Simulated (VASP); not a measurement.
Calculation: SCAN meta-GGA, VASP's PBE PAW potentials (set 64) (plane waves; VASP).

Input for VASP

### KPOINTS
```
K-points
0
gamma
 8 8 7
```

**KPOINTS_OPT**
```
k-points along high-symmetry lines
6
Line-mode
Reciprocal
  0.000000   0.000000   0.000000 ! GAMMA
 -0.000000   0.500000   0.000000 ! M

 -0.000000   0.500000   0.000000 ! M
 -0.333333   0.666667   0.000000 ! K

 -0.333333   0.666667   0.000000 ! K
  0.000000   0.000000   0.000000 ! GAMMA

  0.000000   0.000000   0.000000 ! GAMMA
  0.000000   0.000000   0.500000 ! A

  0.000000   0.000000   0.500000 ! A
 -0.000000   0.500000   0.500000 ! L

 -0.000000   0.500000   0.500000 ! L
 -0.333333   0.666667   0.500000 ! H

 -0.333333   0.666667   0.500000 ! H
  0.000000   0.000000   0.500000 ! A

 -0.000000   0.500000   0.500000 ! L
 -0.000000   0.500000   0.000000 ! M

 -0.333333   0.666667   0.500000 ! H
 -0.333333   0.666667   0.000000 ! K
```

**INCAR**
```
# general
SYSTEM  = Li3N
PREC    = Accurate
ENCUT   = 520   # plane-wave cut-off (eV)
LREAL   = .False.   # projection in real space or not
LASPH   = .True.

# electronic loop
EDIFF   = 1E-7
NELM    = 100   # most electronic steps
ALGO    = Normal
LMIXTAU = .True.

# smearing
ISMEAR  = -5   # tetrahedra, Bloechl

# functional
METAGGA = SCAN

# ions
ISIF    = 2

# output
LWAVE   = .False.
LCHARG  = .False.
LORBIT  = 11
NEDOS   = 601

# other
LEFG    = .True.
```

**POSCAR**
```
Li3N
1
    1.8034870415    -3.1237314531     0.0000000000
    1.8034870415     3.1237314531    -0.0000000000
    0.0000000000     0.0000000000     3.8443517257
Li N
3 1
Direct
  0.3333330000   0.6666670000   0.0000000000
  0.6666670000   0.3333330000   0.0000000000
  0.0000000000   0.0000000000   0.5000000000
  0.0000000000   0.0000000000   0.0000000000
```

POTCAR, in this order: Li_sv N (PBE.64 set). Program: vasp_std.

Question: Estimate the energy per atom (σ→0), band gap (over mesh and band path).

Answer: 
| Item | Value |
|---|---|
| energy per atom (σ→0) | -4.619 eV/atom |
| band gap (over mesh and band path) | 1.51 eV |

### OSZICAR
```
...
DAV:  25    -0.184758274194E+02    0.20282E-04   -0.39670E-06   913   0.264E-02    0.862E-04
DAV:  26    -0.184758275953E+02   -0.17594E-06   -0.22194E-06   916   0.223E-02    0.498E-04
DAV:  27    -0.184758274140E+02    0.18130E-06   -0.95153E-08  1072   0.442E-03    0.402E-04
DAV:  28    -0.184758263332E+02    0.10808E-05   -0.31765E-08   763   0.247E-03    0.405E-04
DAV:  29    -0.184758263369E+02   -0.37209E-08   -0.98943E-08   910   0.486E-03
   1 F= -.18475826E+02 E0= -.18475826E+02  d E =0.000000E+00
       N       E                     dE             ncg
       N       E                     dE             ncg
```

The compound is Li3N in the alpha structure. It was relaxed first.
